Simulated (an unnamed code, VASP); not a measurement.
**Ga4AsP3 in two plane-wave programs**

Aim: how closely do two programs agree when they are given the same cell, functional and k mesh? The cell is generated by rule, not measured, and may not be a known phase. The cell is taken from a series of runs on this material, whose earlier steps may have relaxed, scaled, displaced or heated it; both programs get it as it stands.

Calculated with the unnamed code; plane waves, with VASP 6.6.1 beside it; LDA.

**1. The starting structure**

The structure is cubic, space group P-43m (No. 215). Conventional cell: a = 5.443 Å, b = 5.443 Å, c = 5.443 Å, α = 90.00°, β = 90.00°, γ = 90.00°. P has 4 Ga at 2.34 Å nearest. Nearest to Ga lie 3 P at 2.34 Å and 1 As at 2.40 Å. Nearest to As lie 4 Ga at 2.40 Å. Farther neighbours are not listed.

**2. The unnamed code: relaxation of cell and atoms, LDA, pair 1**

The unnamed code runs on its PAW soft_1 files.

The relaxed volume is the usual yardstick between codes: in a stiff, nearly cubic crystal its relative difference is about their pressure difference at one cell divided by the bulk modulus.

Contents of input.yaml:

```yaml
crystal:
  lattice:
    - [5.443151546, 0.0, 0.0]
    - [0.0, 5.443151546, 0.0]
    - [0.0, 0.0, 5.443151546]
  atoms:
    - { symbol: P, position: [0.25, 0.25, 0.25] }
    - { symbol: P, position: [0.75, 0.75, 0.25] }
    - { symbol: P, position: [0.75, 0.25, 0.75] }
    - { symbol: Ga, position: [-0.0043041707, 0.0043041707, 0.0043041707] }
    - { symbol: Ga, position: [0.5043041707, 0.4956958293, 0.0043041707] }
    - { symbol: Ga, position: [0.5043041707, 0.0043041707, 0.4956958293] }
    - { symbol: Ga, position: [-0.0043041707, 0.4956958293, 0.4956958293] }
    - { symbol: As, position: [0.25, 0.75, 0.75] }
kpoints:
  mp_grid: { grid: [6, 6, 6] }
hamiltonian:
  xc: lda
  pseudopotentials: { kind: paw, paw: { folder: soft_1 }, xc_functional: pbe }
scf:
  occupations: { method: fixed }
output:
  forces: true
  stress: true
  eigenvalues: true
relax:
  adjacent_minimum: "off"
  f_tol: 0.001
  max_steps: 60
  cell: { stress_tol: 0.01 }
```

Run with:

```console
dft run input.yaml --threads 4 --pin off --max-ram 16384MiB --backend cpu --events-out ev --progress --plain --runs-dir out
```

Numbers of over 12 decimals in the logs are rounded to 6 here.

The log of the run:

```text
Engine: dft, aarch64-unknown-linux-gnu
Pseudopotentials: kind: paw
Pseudopotential: P, paw, valence charge 5, recommended cutoff 420 eV (normal), soft_1/P.paw
Pseudopotential: Ga, paw, valence charge 13, recommended cutoff 420 eV (normal), soft_1/Ga.paw
Pseudopotential: As, paw, valence charge 15, recommended cutoff 420 eV (normal), soft_1/As.paw
Functional definition: SPW92
  exchange = slater_x
  correlation = pw_c
Crystal: 8 atoms, lattice volume = 161.269 Å³
Basis set: ecut = 420 eV, 3119 PW (Γ)
Bands: 50, of which v1, the nominal top of the filled ones, is band 41 counted from 1 (40 counted from 0)
Symmetry: 24 space group operations
Space group: P-43m (ITA 215), of the structure as read, at distance tolerance 5.4e-5 Å
k-points: 20 of 216 (time reversal used)
Non-local potential: P, projectors of the file, l = 0: 2, l = 1: 2, l = 2: 1
Non-local potential: Ga, projectors of the file, l = 0: 2, l = 1: 2, l = 2: 3, l = 3: 1
Non-local potential: As, projectors of the file, l = 0: 2, l = 1: 2, l = 2: 3, l = 3: 1
PAW form: soft (Blöchl's): semilocal exchange-correlation on the pseudo side does not see the compensation charge
PAW frozen core: P, regenerated for the run's functional, and the local potential with it (the file was generated under x = pbe(κ = 0.804, μ = 0.219515), c = pbe(β = 0.066725))
PAW frozen core: Ga, regenerated for the run's functional, and the local potential with it (the file was generated under x = pbe(κ = 0.804, μ = 0.219515), c = pbe(β = 0.066725))
PAW frozen core: As, regenerated for the run's functional, and the local potential with it (the file was generated under x = pbe(κ = 0.804, μ = 0.219515), c = pbe(β = 0.066725))
PAW one-centre angular grid: P, 110 points (default); XC on 64 Gauss nodes
PAW one-centre angular grid: Ga, 590 points (default); XC on 64 Gauss nodes
PAW one-centre angular grid: As, 590 points (default); XC on 64 Gauss nodes
Initial density: superposition of atomic densities (chi_scale 0.1, normalization cell, long waves kept (reshape's long-wave potential 0.01 eV rms))
Initial wavefunctions: pseudopotential atomic-orbital guess
Functional: x = slater, c = lda
SCF iter   1: F=—  HF=-21783.346562 eV  |F-HF|=—  |Δ(HF+E_count)|=         —  Δρ=4.44e-2  dr2=2.58e0  ethr=3.10e-3  ⟨swp⟩=5.8  Hψ=3416  notcnv=0  defer=104
preconditioner: auto → Resta (q_TF=auto, 2.437 Å⁻¹)  ε∞=4.0  [insulator: Δε(μ)=1.409 eV  Ē_g=14.208 eV  n_scr=32 (ndim 8)  ℏωp=24.8 eV  f_vac=0.000  ε∞_Penn≈4.0]
SCF iter   2: F=—  HF=-21782.806818 eV  |F-HF|=—  |Δ(HF+E_count)|=   5.40e-1  Δρ=2.54e-2  dr2=7.85e-1  ethr=3.10e-3  ⟨swp⟩=2.0  Hψ=1228  notcnv=0  defer=113
SCF iter   3: F=—  HF=-21782.603329 eV  |F-HF|=—  |Δ(HF+E_count)|=   2.03e-1  Δρ=4.21e-3  dr2=2.90e-2  ethr=9.57e-4  ⟨swp⟩=3.1  Hψ=1817  notcnv=0  defer=119
SCF iter   4: F=—  HF=-21782.580178 eV  |F-HF|=—  |Δ(HF+E_count)|=   2.32e-2  Δρ=1.80e-3  dr2=7.13e-3  ethr=3.53e-5  ⟨swp⟩=3.0  Hψ=1842  notcnv=0  defer=136
SCF iter   5: F=—  HF=-21782.577970 eV  |F-HF|=—  |Δ(HF+E_count)|=   2.21e-3  Δρ=8.63e-4  dr2=1.22e-3  ethr=8.70e-6  ⟨swp⟩=2.0  Hψ=1696  notcnv=0  defer=136
SCF iter   6: F=—  HF=-21782.578449 eV  |F-HF|=—  |Δ(HF+E_count)|=   4.79e-4  Δρ=2.12e-4  dr2=1.11e-4  ethr=1.49e-6  ⟨swp⟩=2.0  Hψ=1794  notcnv=0  defer=136
SCF iter   7: F=—  HF=-21782.578329 eV  |F-HF|=—  |Δ(HF+E_count)|=   1.20e-4  Δρ=5.79e-5  dr2=3.07e-6  ethr=1.35e-7  ⟨swp⟩=2.0  Hψ=1756  notcnv=0  defer=133
SCF iter   8: F=—  HF=-21782.578341 eV  |F-HF|=—  |Δ(HF+E_count)|=   1.15e-5  Δρ=1.81e-5  dr2=3.08e-7  ethr=3.74e-9  ⟨swp⟩=2.1  Hψ=1728  notcnv=0  defer=120
SCF iter   9: F=-21782.578341 eV  HF=-21782.578341 eV  |F-HF|=2.44e-8  |Δ(HF+E_count)|=   4.82e-7  Δρ=3.54e-6  dr2=3.75e-8  ethr=1.22e-10  ⟨swp⟩=14.3  Hψ=5609  notcnv=0
SCF 1 converged in 9 iterations: F = -21782.578341 eV  dr2 = 3.75e-8
  greatest PAW one-centre occupation: 0.999 electrons in one spin orbital (limit 2), on the As atom at site 7 (counted from 0), in its partial waves of l = 2
relax step   1: F+E_penalty+E_count = -21782.57834123 eV  Δ(F+E_penalty+E_count) = +0.000e0 eV  max|allowed force component| = 6.550e-4 eV/Å  Δτ_max = 0.0000 Å  P = -0.002 GPa  Ω = 161.269 Å³  (9 SCF iters, dr2 threshold 1.00e-7 eV, accepted)
Initial density: handed on by an earlier stage of this run
Initial wavefunctions: pseudopotential atomic-orbital guess (no wavefunctions were taken with the density)
iter 1 solved again at ethr=2.87e-7 eV; its pass at ethr=3.10e-3 eV (dr2=2.35e-4 eV) is discarded
SCF iter   1: F=—  HF=-21782.578335 eV  |F-HF|=—  |Δ(HF+E_count)|=         —  Δρ=3.66e-6  dr2=3.70e-8  ethr=2.87e-7  ⟨swp⟩=4.0  Hψ=6302  notcnv=0  defer=136
eigensolver tolerance schedule: the retry pair's looser diagonalisation over-reported the residual by 6357.85 of it (diagonalisation noise at 1.43 of the residual, at the tolerance the schedule requests for it); recorded, not acted on — ethr = c·dr2/N_el stays at c = 1.0e-1
preconditioner: auto → Resta (q_TF=auto, 2.437 Å⁻¹)  ε∞=4.1  [insulator: Δε(μ)=1.103 eV  Ē_g=14.192 eV  n_scr=32 (ndim 8)  ℏωp=24.8 eV  f_vac=0.012  ε∞_Penn≈4.1]
SCF iter   2: F=—  HF=-21782.578341 eV  |F-HF|=—  |Δ(HF+E_count)|=   6.34e-6  Δρ=1.70e-6  dr2=5.97e-9  ethr=4.51e-11  ⟨swp⟩=3.8  Hψ=2245  notcnv=0  defer=135
SCF iter   3: F=—  HF=-21782.578341 eV  |F-HF|=—  |Δ(HF+E_count)|=  6.18e-11  Δρ=6.81e-7  dr2=9.76e-10  ethr=7.28e-12  ⟨swp⟩=2.0  Hψ=1752  notcnv=0  defer=135
SCF iter   4: F=—  HF=-21782.578341 eV  |F-HF|=—  |Δ(HF+E_count)|=  2.47e-10  Δρ=3.29e-7  dr2=2.20e-10  ethr=1.19e-12  ⟨swp⟩=2.0  Hψ=1752  notcnv=0  defer=135
SCF iter   5: F=—  HF=-21782.578341 eV  |F-HF|=—  |Δ(HF+E_count)|=  9.82e-11  Δρ=1.35e-7  dr2=3.89e-11  ethr=1.00e-12  ⟨swp⟩=2.0  Hψ=1607  notcnv=0  defer=135
SCF iter   6: F=—  HF=-21782.578341 eV  |F-HF|=—  |Δ(HF+E_count)|=  3.64e-12  Δρ=5.05e-8  dr2=3.21e-12  ethr=1.00e-12  ⟨swp⟩=1.0  Hψ=932  notcnv=0  defer=135
SCF iter   7: F=-21782.578341 eV  HF=-21782.578341 eV  |F-HF|=2.18e-11  |Δ(HF+E_count)|=  1.09e-11  Δρ=1.74e-8  dr2=4.60e-13  ethr=1.00e-12  ⟨swp⟩=14.8  Hψ=6105  notcnv=0
SCF 2 converged in 7 iterations: F = -21782.578341 eV  dr2 = 4.60e-13
relax step   2: F+E_penalty+E_count = -21782.57834125 eV  Δ(F+E_penalty+E_count) = -1.943e-8 eV  max|allowed force component| = 6.549e-4 eV/Å  Δτ_max = 0.0000 Å  P = -0.002 GPa  Ω = 161.269 Å³  stress off target by 1.95e-3 GPa  SCF on the basis re-selected at this cell (its energy is not comparable with the rows above)  (7 SCF iters)
basis re-selected at this cell: Δ(F+E_penalty+E_count) = -1.943e-8 eV, ΔP = -0.000 GPa vs the last step (what re-selecting the basis moved, of the pressure what is left beyond the Pulay correction that the steps carried, after the strain that the cell walked since its last selection, with what the two solves' SCF thresholds leave and, on support functions, any second-order correction that the steps lacked; it is no m [...]
SCF converged after 7 iterations
Free energy (F): -21782.578341 eV
Harris-Foulkes:  -21782.578341 eV  (|F-HF|=2.18e-11)
Internal energy: -21782.578341 eV  (E = F + TS)
E sigma→0 (E₀):  -21782.578341 eV
Fermi energy:    7.472194 eV
--- Per-component energies (eV) ---
  E_band       = -498.885642
  E_kinetic    = 757.554126
  E_local      = -8903.563769  (includes V_loc(G=0)·N_el)
  E_nonlocal   = -652.978009
  E_hartree    = 5285.772130
  E_xc         = -541.686704
  E_vxc        = -486.908709  (∫ρ·V_xc dr)
  E_paw        = -11182.860007  (= ΣΔE_a)
  E_vpaw       = -1784.532585  (= ΣTr[D̂ρ^β])
  E_aug_tail   = -0.000952  (compensation charges beyond the density's cutoff)
  E_ewald      = -6554.156365
  E_core_change = 9.341209  (= ΣΔE_core)
  E_smearing   = -0.000000  (= −TS)
  E_closure    = 0.000000  (closes the sum)
  Σ components = -21782.578341   (vs F -21782.578341, Δ=0.00e0)
--- Forces (eV/Å), atoms counted from 1 ---
  atom   1  P      0.00000000    -0.00000000    -0.00000000
  atom   2  P      0.00000000    -0.00000000    -0.00000000
  atom   3  P      0.00000000    -0.00000000     0.00000000
  atom   4  Ga     0.00065495    -0.00065495    -0.00065495
  atom   5  Ga    -0.00065495     0.00065495    -0.00065495
  atom   6  Ga    -0.00065495    -0.00065495     0.00065495
  atom   7  Ga     0.00065495     0.00065495     0.00065495
  atom   8  As     0.00000000     0.00000000     0.00000000
  max |Σ_I F_I| component: 3.73e-16 eV/Å
--- Stress (GPa, compression-positive) ---
       -0.001950      -0.000000      -0.000000
       -0.000000      -0.001950      -0.000000
       -0.000000      -0.000000      -0.001950
  P = ⅓ Tr σ = -0.0020 GPa (-0.020 kbar)
--- Band table (eV; the first three rows and the last of 20) ---
  k-point 0: bands = [... 37 lower, 4.6912, 7.4722, 7.4722, 7.4722, 8.5756, 8.9890, 8.9890, 9.0033, ... 5 higher]
  k-point 1: bands = [... 37 lower, 4.7658, 6.5041, 7.1211, 7.1211, 8.7772, 9.2305, 9.5202, 9.5214, ... 5 higher]
  k-point 2: bands = [... 37 lower, 5.1104, 5.1104, 6.4108, 6.4108, 8.9794, 9.9780, 10.2019, 10.7426, ... 5 higher]
  k-point 19: bands = [... 37 lower, 6.1879, 6.5056, 6.5056, 6.5056, 8.8423, 8.8978, 8.8978, 8.8978, ... 5 higher]
--- Relaxed structure (1 steps of the walk, 1 accepted, 1 SCFs on fresh bases) ---
  F+E_penalty+E_count = -21782.57834125 eV   max|allowed force component| = 6.549e-4 eV/Å   (the final SCF, on the basis selected at the relaxed cell)
  cell:  # Å, volume = 161.2691 Å³
    - [5.443151546, 0.0, 0.0]
    - [0.0, 5.443151546, 0.0]
    - [0.0, 0.0, 5.443151546]
  atoms:
    - { symbol: P, position: [0.25, 0.25, 0.25] }
    - { symbol: P, position: [0.75, 0.75, 0.25] }
    - { symbol: P, position: [0.75, 0.25, 0.75] }
    - { symbol: Ga, position: [-0.0043041707, 0.0043041707, 0.0043041707] }
    - { symbol: Ga, position: [0.5043041707, 0.4956958293, 0.0043041707] }
    - { symbol: Ga, position: [0.5043041707, 0.0043041707, 0.4956958293] }
    - { symbol: Ga, position: [-0.0043041707, 0.4956958293, 0.4956958293] }
    - { symbol: As, position: [0.25, 0.75, 0.75] }
```

Elapsed: 13 s, on 4 threads of Arm Neoverse V1, shared host; peak memory 0.51 GiB.

Reading the cycles: dr2 is the Hartree energy of the density residual (eV), the measure of convergence; HF is the Harris–Foulkes estimate of the energy, which meets the free energy F at convergence.

(Continued in part 2 of 3.)

[Lines on the potential files, build, host, timing and source positions are cut from VASP's logs without a mark.]

[Logs are printed without paths, hosts, clocks, repeated set-up lines and the standing remarks that a program may print on its own settings, such as how far it seeks lower states.]

[Hosts, paths, dates, database ids (printed as entryN), source tags and the programs' standing remarks are cut or masked in the printed files.]

[VASP runs that did not converge can be left out without a line of their own.]
